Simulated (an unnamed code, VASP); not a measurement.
# SnSe2 in two plane-wave programs

One calculation is typed for both programs; each brings its own data sets. How far apart do they land? The cell is taken from a series of runs on this material, whose earlier steps may have relaxed, scaled, displaced or heated it; both programs get it as it stands.

Calculated with the unnamed code; plane waves, with VASP 6.6.1 beside it; PBE.

## Step 1: Starting point

The cell holds 3 atoms: 1 Sn and 2 Se. Cell: a = 3.791 Å, b = 3.849 Å, c = 29.927 Å, α = 90.0°, β = 90.0°, γ = 119.5°. Vacuum lies along c.

## Step 2: VASP: zone-centre phonons, PBE, pair 1

Second derivatives magnify differences that forces hide, and they need a tight electronic threshold.

Lines of VASP's logs that name or quote its potential files are left out.

Contents of INCAR:

```
SYSTEM = SnSe2
PREC = Accurate
ENCUT = 500
EDIFF = 1E-08
NELM = 120
ISMEAR = 0
SIGMA = 0.01
LREAL = .FALSE.
ALGO = Normal
GGA = PE
NBANDS = 19
LORBIT = 11
LWAVE = .FALSE.
LCHARG = .FALSE.
ISIF = 2
IBRION = 8
LASPH = .TRUE.
GGA_COMPAT = .FALSE.
EFERMI = MIDGAP
NELMDL = -8
KPAR = 2
```

Contents of POSCAR:

```
SnSe2
1.0
    3.7909614183      0.0000000000      0.0000000000
   -1.8954807091      3.3500702990      0.0000000000
    0.0000000000      0.0000000000     29.9272000000
Sn Se
1 2
Direct
    0.0000000000      0.0000000000      0.3341441899
    0.3326997365      0.6653994730      0.3878512035
    0.6673002635      0.3346005270      0.2804371763
```

Contents of KPOINTS:

```
Automatic mesh
0
Gamma
9 9 1
0 0 0
```

Potentials, in the order of the species: Sn_d and Se (PBE family, release 64).

On the command line:

```sh
mpirun -np 2 vasp_std
```

Numbers of over 12 decimals in the logs are rounded to 6 here.

The log of the run:

```text
[banner, memory and clock lines left out]
running    2 mpi-ranks, on    1 nodes
 distrk:  each k-point on    1 cores,    2 groups
 distr:  one band on    1 cores,    1 groups

 POSCAR found type information on POSCAR SnSe
 POSCAR found :  2 types and       3 ions
 LDA part: xc-table for (Slater+PW92), standard interpolation
 POSCAR, INCAR and KPOINTS ok, starting setup
 FFT: planning ... GRIDC
 FFT: planning ... GRID_SOFT
 FFT: planning ... GRID
 WAVECAR not read
 entering main loop
       N       E                     dE             d eps       ncg     rms          rms(c)
DAV:   1     0.176120309469E+03    0.17612E+03   -0.10158E+04  1150   0.984E+02
DAV:   2     0.889677984573E+01   -0.16722E+03   -0.16368E+03  1263   0.215E+02
DAV:   3    -0.115528166202E+02   -0.20450E+02   -0.20394E+02  1191   0.864E+01
DAV:   4    -0.121164266025E+02   -0.56361E+00   -0.56281E+00  1321   0.179E+01
DAV:   5    -0.121285424193E+02   -0.12116E-01   -0.12115E-01  1383   0.268E+00
DAV:   6    -0.121288370106E+02   -0.29459E-03   -0.29459E-03  1276   0.348E-01
DAV:   7    -0.121288540676E+02   -0.17057E-04   -0.17057E-04  1444   0.656E-02
DAV:   8    -0.121288541839E+02   -0.11636E-06   -0.11615E-06  1351   0.595E-03    0.477E+00
DAV:   9    -0.118722248853E+02    0.25663E+00   -0.58508E-01  1452   0.780E+00    0.309E+00
DAV:  10    -0.118561490054E+02    0.16076E-01   -0.22687E-01  1105   0.314E+00    0.504E-01
DAV:  11    -0.118522507200E+02    0.38983E-02   -0.25434E-02  1251   0.159E+00    0.286E-01
DAV:  12    -0.118524895267E+02   -0.23881E-03   -0.23923E-03  1136   0.315E-01    0.612E-02
DAV:  13    -0.118524844051E+02    0.51216E-05   -0.15257E-04  1388   0.117E-01    0.320E-02
DAV:  14    -0.118525050314E+02   -0.20626E-04   -0.98181E-05  1175   0.502E-02    0.107E-02
[...]
DAV:  21    -0.118527120881E+02   -0.37457E-05   -0.80405E-08  1017   0.164E-03    0.160E-04
DAV:  22    -0.118527135902E+02   -0.15021E-05   -0.22056E-08  1050   0.479E-04    0.247E-04
DAV:  23    -0.118527150044E+02   -0.14142E-05   -0.19987E-08   928   0.362E-04    0.225E-04
DAV:  24    -0.118527155726E+02   -0.56827E-06   -0.46055E-09  1092   0.224E-04    0.775E-05
DAV:  25    -0.118527158200E+02   -0.24738E-06   -0.10418E-09   983   0.136E-04    0.101E-04
DAV:  26    -0.118527158726E+02   -0.52544E-07    0.14517E-09  1067   0.735E-05    0.174E-05
DAV:  27    -0.118527158865E+02   -0.13987E-07    0.17100E-09   935   0.339E-05    0.845E-06
DAV:  28    -0.118527158908E+02   -0.42614E-08    0.17343E-09   881   0.256E-05
   1 F= -.11852716E+02 E0= -.11852716E+02  d E =0.000000E+00
 Linear response reoptimize wavefunctions to high precision
DAV:   1    -0.118527158933E+02   -0.24938E-08    0.17356E-09   980   0.169E-05
DAV:   2    -0.118527158933E+02   -0.18190E-10    0.17561E-09   761   0.693E-06
DAV:   3    -0.118527158934E+02   -0.60027E-10    0.17439E-09   679   0.392E-06
 Linear response DOF=           6
 Linear response progress:
  Degree of freedom:   1/  6
       N       E                     dE             d eps       ncg     rms          rms(c)
RMM:   1    -0.208430294838E+00   -0.20843E+00    0.77744E-01  1146   0.131E+01
RMM:   2    -0.213554809368E+00   -0.51245E-02   -0.14317E-02  1700   0.896E-01    0.725E-02
RMM:   3    -0.213436109889E+00    0.11870E-03   -0.12696E-03  1830   0.241E-01    0.384E-02
RMM:   4    -0.213190675193E+00    0.24543E-03   -0.12100E-04  1902   0.794E-02    0.198E-02
RMM:   5    -0.213057182934E+00    0.13349E-03   -0.22702E-05  1831   0.339E-02    0.501E-03
RMM:   6    -0.213052393655E+00    0.47893E-05   -0.26402E-06  2028   0.127E-02    0.226E-03
RMM:   7    -0.213061424401E+00   -0.90307E-05   -0.34595E-07  1968   0.490E-03    0.554E-04
RMM:   8    -0.213060655863E+00    0.76854E-06   -0.15797E-07  2021   0.196E-03    0.262E-04
RMM:   9    -0.213062172397E+00   -0.15165E-05   -0.23071E-08  1954   0.864E-04    0.279E-05
RMM:  10    -0.213062412354E+00   -0.23996E-06   -0.44614E-08  2139   0.394E-04    0.182E-05
RMM:  11    -0.213062470760E+00   -0.58406E-07    0.64747E-08  2081   0.187E-04    0.107E-05
RMM:  12    -0.213062505617E+00   -0.34857E-07    0.33016E-08  2114   0.997E-05    0.364E-06
RMM:  13    -0.213062485326E+00    0.20291E-07    0.99699E-09  2049   0.541E-05    0.199E-06
RMM:  14    -0.213062480186E+00    0.51400E-08    0.93285E-09  2062   0.316E-05    0.110E-06
 first order change of Fermi-energy   0.17881E-03
 force on displaced ion       1 direction 1 :  -5.214   0.000   0.000
 Linear response progress:
  Degree of freedom:   2/  6
       N       E                     dE             d eps       ncg     rms          rms(c)
RMM:   1    -0.208621340067E+00   -0.20862E+00    0.76151E-01  1145   0.131E+01
RMM:   2    -0.213881414630E+00   -0.52601E-02   -0.14113E-02  1704   0.887E-01    0.723E-02
RMM:   3    -0.213761510204E+00    0.11990E-03   -0.12368E-03  1869   0.238E-01    0.384E-02
RMM:   4    -0.213516116067E+00    0.24539E-03   -0.11857E-04  1884   0.778E-02    0.198E-02
RMM:   5    -0.213382356355E+00    0.13376E-03   -0.22705E-05  1849   0.339E-02    0.511E-03
RMM:   6    -0.213377089633E+00    0.52667E-05   -0.30178E-06  2045   0.129E-02    0.235E-03
RMM:   7    -0.213385465058E+00   -0.83754E-05   -0.52023E-07  1996   0.503E-03    0.431E-04
RMM:   8    -0.213385775138E+00   -0.31008E-06   -0.18700E-07  2083   0.199E-03    0.122E-04
[...]
first order change of Fermi-energy   0.29458E-03
 force on displaced ion       1 direction 2 :  -0.000  -4.775   0.375
 Linear response progress:
  Degree of freedom:   3/  6
       N       E                     dE             d eps       ncg     rms          rms(c)
RMM:   1    -0.236718748991E+00   -0.23672E+00    0.79096E-01  1159   0.135E+01
RMM:   2    -0.240764206337E+00   -0.40455E-02   -0.16693E-02  1719   0.905E-01    0.111E-01
RMM:   3    -0.239695511952E+00    0.10687E-02   -0.19074E-03  1897   0.278E-01    0.696E-02
RMM:   4    -0.239146233947E+00    0.54928E-03   -0.26353E-04  1876   0.103E-01    0.398E-02
RMM:   5    -0.238619861419E+00    0.52637E-03   -0.21421E-04  1871   0.797E-02    0.114E-02
RMM:   6    -0.238579629087E+00    0.40232E-04   -0.37669E-05  2013   0.293E-02    0.630E-03
RMM:   7    -0.238650742822E+00   -0.71114E-04   -0.18684E-05  1911   0.127E-02    0.177E-03
RMM:   8    -0.238637125121E+00    0.13618E-04   -0.42146E-06  1910   0.539E-03    0.111E-03
RMM:   9    -0.238648479268E+00   -0.11354E-04   -0.19071E-06  1944   0.236E-03    0.176E-04
RMM:  10    -0.238649408222E+00   -0.92895E-06   -0.30159E-07  2073   0.939E-04    0.123E-04
RMM:  11    -0.238652232365E+00   -0.28241E-05    0.11729E-06  1900   0.933E-04    0.182E-04
RMM:  12    -0.238651588836E+00    0.64353E-06    0.37405E-06  2037   0.304E-04    0.163E-04
RMM:  13    -0.238650072927E+00    0.15159E-05    0.15265E-07  1911   0.309E-04    0.472E-05
RMM:  14    -0.238649786656E+00    0.28627E-06    0.68847E-07  2041   0.122E-04    0.187E-05
RMM:  15    -0.238649544178E+00    0.24248E-06    0.51991E-08  1946   0.747E-05    0.137E-05
RMM:  16    -0.238649539845E+00    0.43331E-08    0.75982E-08  2025   0.335E-05    0.942E-06
 first order change of Fermi-energy   0.56265E-03
 force on displaced ion       1 direction 3 :   0.000   0.376 -15.984
 Linear response progress:
  Degree of freedom:   4/  6
       N       E                     dE             d eps       ncg     rms          rms(c)
RMM:   1    -0.787130538007E-01   -0.78713E-01    0.64374E-02  3580   0.140E+00
RMM:   2    -0.783207262495E-01    0.39233E-03   -0.25320E-03  2648   0.277E-01    0.853E-02
RMM:   3    -0.785419281529E-01   -0.22120E-03   -0.18221E-04  2925   0.818E-02    0.455E-02
RMM:   4    -0.788553214004E-01   -0.31339E-03   -0.59050E-05  3032   0.472E-02    0.732E-03
RMM:   5    -0.788812367783E-01   -0.25915E-04   -0.51543E-06  3191   0.144E-02    0.359E-03
RMM:   6    -0.788741817209E-01    0.70551E-05   -0.59209E-07  3172   0.424E-03    0.117E-03
RMM:   7    -0.788791132486E-01   -0.49315E-05   -0.11446E-07  3218   0.158E-03    0.411E-04
RMM:   8    -0.788801881837E-01   -0.10749E-05   -0.32630E-08  3207   0.519E-04    0.711E-05
RMM:   9    -0.788801417645E-01    0.46419E-07    0.99195E-08  3403   0.190E-04    0.262E-05
RMM:  10    -0.788800320994E-01    0.10967E-06   -0.76012E-08  3371   0.629E-05    0.726E-06
RMM:  11    -0.788800800061E-01   -0.47907E-07   -0.62019E-08  3308   0.251E-05    0.219E-06
RMM:  12    -0.788800787818E-01    0.12243E-08   -0.33233E-09  3441   0.100E-05    0.954E-07
 first order change of Fermi-energy  -0.53360E-04
 force on displaced ion       2 direction 1 :  -2.938  -0.003   0.001
 Linear response progress:
  Degree of freedom:   5/  6
       N       E                     dE             d eps       ncg     rms          rms(c)
RMM:   1    -0.791115510927E-01   -0.79112E-01    0.65263E-02  2186   0.140E+00
RMM:   2    -0.787254480600E-01    0.38610E-03   -0.24364E-03  1626   0.267E-01    0.854E-02
RMM:   3    -0.789395498010E-01   -0.21410E-03   -0.18021E-04  1795   0.797E-02    0.456E-02
RMM:   4    -0.792523178026E-01   -0.31277E-03   -0.59984E-05  1840   0.470E-02    0.738E-03
RMM:   5    -0.792751333703E-01   -0.22816E-04   -0.55080E-06  1948   0.150E-02    0.364E-03
RMM:   6    -0.792675384658E-01    0.75949E-05   -0.59049E-07  1949   0.437E-03    0.128E-03
RMM:   7    -0.792726386393E-01   -0.51002E-05   -0.37878E-08  1953   0.148E-03    0.413E-04
RMM:   8    -0.792739213512E-01   -0.12827E-05    0.21803E-08  1972   0.518E-04    0.925E-05
RMM:   9    -0.792739755586E-01   -0.54207E-07    0.96066E-08  2057   0.189E-04    0.285E-05
RMM:  10    -0.792738059894E-01    0.16957E-06    0.42668E-08  2015   0.734E-05    0.782E-06
RMM:  11    -0.792738285405E-01   -0.22551E-07   -0.48100E-08  2103   0.277E-05    0.529E-06
RMM:  12    -0.792738550422E-01   -0.26502E-07    0.92971E-09  1998   0.150E-05    0.209E-06
RMM:  13    -0.792738544913E-01    0.55083E-09    0.59194E-09  1986   0.841E-06    0.123E-06
 first order change of Fermi-energy  -0.12002E+00
 force on displaced ion       2 direction 2 :  -0.000  -2.777   0.132
 Linear response progress:
  Degree of freedom:   6/  6
       N       E                     dE             d eps       ncg     rms          rms(c)
RMM:   1    -0.115609780179E+00   -0.11561E+00    0.66286E-02  2179   0.149E+00
RMM:   2    -0.113826921173E+00    0.17829E-02   -0.23359E-03  1705   0.245E-01    0.944E-02
RMM:   3    -0.113610392372E+00    0.21653E-03   -0.28541E-04  1849   0.910E-02    0.432E-02
RMM:   4    -0.113555367643E+00    0.55025E-04   -0.58740E-05  1880   0.422E-02    0.233E-02
RMM:   5    -0.113546932385E+00    0.84353E-05   -0.30226E-05  1882   0.288E-02    0.817E-03
RMM:   6    -0.113541288202E+00    0.56442E-05   -0.21353E-06  1955   0.908E-03    0.358E-03
RMM:   7    -0.113540024139E+00    0.12641E-05   -0.61325E-07  1918   0.400E-03    0.620E-04
RMM:   8    -0.113542474388E+00   -0.24502E-05   -0.58048E-08  1834   0.146E-03    0.311E-04
RMM:   9    -0.113545132836E+00   -0.26584E-05   -0.79598E-08  1854   0.928E-04    0.196E-04
RMM:  10    -0.113546172624E+00   -0.10398E-05   -0.73771E-08  1907   0.492E-04    0.935E-05
RMM:  11    -0.113548080783E+00   -0.19082E-05   -0.37413E-07  1891   0.543E-04    0.638E-05
RMM:  12    -0.113548721479E+00   -0.64070E-06   -0.24116E-07  1920   0.302E-04    0.365E-05
RMM:  13    -0.113548717081E+00    0.43975E-08   -0.63036E-07  1955   0.128E-04    0.213E-05
RMM:  14    -0.113548694386E+00    0.22695E-07   -0.17467E-07  1964   0.842E-05    0.928E-06
RMM:  15    -0.113548696523E+00   -0.21367E-08    0.20119E-07  1910   0.563E-05    0.650E-06
RMM:  16    -0.113548719341E+00   -0.22818E-07    0.11536E-07  1919   0.437E-05    0.365E-06
RMM:  17    -0.113548725717E+00   -0.63758E-08   -0.48111E-08  1936   0.242E-05    0.326E-06
 first order change of Fermi-energy   0.32303E+00
 force on displaced ion       2 direction 3 :   0.000   0.127  -8.718
 Linear response finished
```

Parts of OUTCAR (step 2):

```text
ion  position               nearest neighbor table
   1  0.000  0.000  0.334-   2 2.73   3 2.73   2 2.73   3 2.73   2 2.75   3 2.75
   2  0.333  0.665  0.388-   1 2.73   1 2.73   1 2.75
   3  0.667  0.335  0.280-   1 2.73   1 2.73   1 2.75

  LATTYP: Found a base centered orthorhombic cell.
 ALAT       =     3.7909614183
 B/A-ratio  =     1.7673987832
 C/A-ratio  =     7.8943562590

 Subroutine GETGRP returns: Found  4 space group operations
 (whereof  2 operations were pure point group operations)

The static configuration has the point symmetry C_1h.
 The point group associated with its full space group is C_2h.

 Found     25 irreducible k-points:

   k-points           NKPTS =     25   k-points in BZ     NKDIM =     25   number of bands    NBANDS=     19

   dimension x,y,z NGX =    28 NGY =   28 NGZ =  224
   dimension x,y,z NGXF=    56 NGYF=   56 NGZF=  448

   ENCUT  =  500.0 eV  36.75 Ry    6.06 a.u.   6.91  7.02 54.56*2*pi/ulx,y,z

   NELECT =      26.0000    total number of electrons

 k-points in reciprocal lattice and weights: Automatic mesh
   0.00000000  0.00000000  0.00000000       0.012
   0.11111111  0.00000000  0.00000000       0.049
   0.22222222  0.00000000  0.00000000       0.049
   0.33333333  0.00000000  0.00000000       0.049
   0.44444444  0.00000000  0.00000000       0.049
   0.00000000  0.11111111  0.00000000       0.025
   0.11111111  0.11111111  0.00000000       0.049
   0.22222222  0.11111111  0.00000000       0.049
   0.33333333  0.11111111  0.00000000       0.049
[...]
0.00000000  0.44444444  0.00000000       0.025
   0.11111111  0.44444444  0.00000000       0.025

 average (electrostatic) potential at core
       1-110.6917       2 -61.3416       3 -61.3416

  Total        1.0465588      0.2622984      0.0353483      0.0000000     -0.0008896     -0.0000000
  in kB        4.4116885      1.1056988      0.1490081      0.0000000     -0.0037502     -0.0000000
  external PRESSURE =       1.8887985 kB  Pullay stress =       0.0000000 kB

  energy-cutoff  :      500.00
  volume of cell :      380.08
      direct lattice vectors                 reciprocal lattice vectors
     3.790961418  0.000000000  0.000000000     0.263785328  0.149250599  0.000000000
    -1.895480709  3.350070299  0.000000000     0.000000000  0.298501199  0.000000000
     0.000000000  0.000000000 29.927200000     0.000000000  0.000000000  0.033414419

 POSITION                                       TOTAL-FORCE (eV/Angst)
 -----------------------------------------------------------------------------------
      0.00000      0.00000     10.00000        -0.000000     -0.000000      0.000000
      0.00000      2.22914     11.60730        -0.000000     -0.000392      0.014682
      1.89548      1.12094      8.39270         0.000000      0.000392     -0.014682
 -----------------------------------------------------------------------------------
    total drift:                               -0.000000     -0.000000      0.000062

 Eigenvectors and eigenvalues of the dynamical matrix
 ----------------------------------------------------

   1 f  =    7.597257 THz    47.734971 2PiTHz  253.417205 cm-1    31.419715 meV
             X         Y         Z           dx          dy          dz
      0.000000  0.000000 10.000000     0.000000    0.025252   -0.754947
      0.000000  2.229135 11.607301    -0.000000   -0.015543    0.463106
      1.895481  1.120935  8.392699    -0.000000   -0.015543    0.463106

   2 f  =    5.404048 THz    33.954636 2PiTHz  180.259642 cm-1    22.349337 meV
             X         Y         Z           dx          dy          dz
      0.000000  0.000000 10.000000    -0.000000   -0.000000   -0.000000
      0.000000  2.229135 11.607301    -0.000000   -0.007949    0.707062
      1.895481  1.120935  8.392699     0.000000    0.007949   -0.707062

   3 f  =    4.333613 THz    27.228895 2PiTHz  144.553776 cm-1    17.922376 meV
             X         Y         Z           dx          dy          dz
      0.000000  0.000000 10.000000     0.756038    0.000000    0.000000
      0.000000  2.229135 11.607301    -0.462821   -0.000000   -0.000000
      1.895481  1.120935  8.392699    -0.462821   -0.000000   -0.000000

   4 f  =    4.137040 THz    25.993786 2PiTHz  137.996787 cm-1    17.109413 meV
             X         Y         Z           dx          dy          dz
      0.000000  0.000000 10.000000     0.000000   -0.756468   -0.025258
      0.000000  2.229135 11.607301    -0.000000    0.461863    0.015537
      1.895481  1.120935  8.392699    -0.000000    0.461863    0.015537

   5 f  =    3.184181 THz    20.006796 2PiTHz  106.212831 cm-1    13.168707 meV
             X         Y         Z           dx          dy          dz
      0.000000  0.000000 10.000000     0.000000   -0.000000    0.000000
      0.000000  2.229135 11.607301    -0.707107   -0.000000   -0.000000
      1.895481  1.120935  8.392699     0.707107    0.000000    0.000000

   6 f  =    3.139518 THz    19.726173 2PiTHz  104.723045 cm-1    12.983997 meV
             X         Y         Z           dx          dy          dz
      0.000000  0.000000 10.000000     0.000000   -0.000000    0.000000
      0.000000  2.229135 11.607301    -0.000000    0.707062    0.007949
      1.895481  1.120935  8.392699     0.000000   -0.707062   -0.007949

   7 f/i=    0.002178 THz     0.013683 2PiTHz    0.072643 cm-1     0.009007 meV
             X         Y         Z           dx          dy          dz
      0.000000  0.000000 10.000000     0.000000    0.030051    0.654603
      0.000000  2.229135 11.607301     0.000000    0.024559    0.533566
      1.895481  1.120935  8.392699     0.000000    0.024559    0.533566

   8 f/i=    0.003166 THz     0.019893 2PiTHz    0.105611 cm-1     0.013094 meV
             X         Y         Z           dx          dy          dz
      0.000000  0.000000 10.000000     0.654527   -0.000000   -0.000000
      0.000000  2.229135 11.607301     0.534600   -0.000000   -0.000000
      1.895481  1.120935  8.392699     0.534600   -0.000000   -0.000000

   9 f/i=    0.008441 THz     0.053038 2PiTHz    0.281569 cm-1     0.034910 meV
             X         Y         Z           dx          dy          dz
      0.000000  0.000000 10.000000    -0.000000   -0.652852    0.030198
      0.000000  2.229135 11.607301    -0.000000   -0.534638    0.024469
      1.895481  1.120935  8.392699    -0.000000   -0.534638    0.024469

 ELASTIC MODULI CONTR FROM IONIC RELAXATION (kBar)
 Direction    XX          YY          ZZ          XY          YZ          ZX
 --------------------------------------------------------------------------------
 XX         -32.2992    -29.2107    -78.1409     -0.0000     10.9117      0.0000
 YY         -29.2107    -30.4957    -78.1949     -0.0000     -3.5417     -0.0000
 ZZ         -78.1409    -78.1949   -202.9333     -0.0000      1.6512      0.0000
 XY          -0.0000     -0.0000     -0.0000     -0.0721     -0.0000      2.4176
 YZ          10.9117     -3.5417      1.6512     -0.0000    -47.7825     -0.0000
 ZX           0.0000     -0.0000      0.0000      2.4176     -0.0000    -81.1000
 --------------------------------------------------------------------------------
```

(Continued in part 2 of 2.)

[Lines on the potential files, build, host, timing and source positions are cut from VASP's logs without a mark.]

[Logs are printed without paths, hosts, clocks, repeated set-up lines and the standing remarks that a program may print on its own settings, such as how far it seeks lower states.]

[Hosts, paths, dates, database ids (printed as entryN), source tags and the programs' standing remarks are cut or masked in the printed files.]

[VASP runs that did not converge can be left out without a line of their own.]
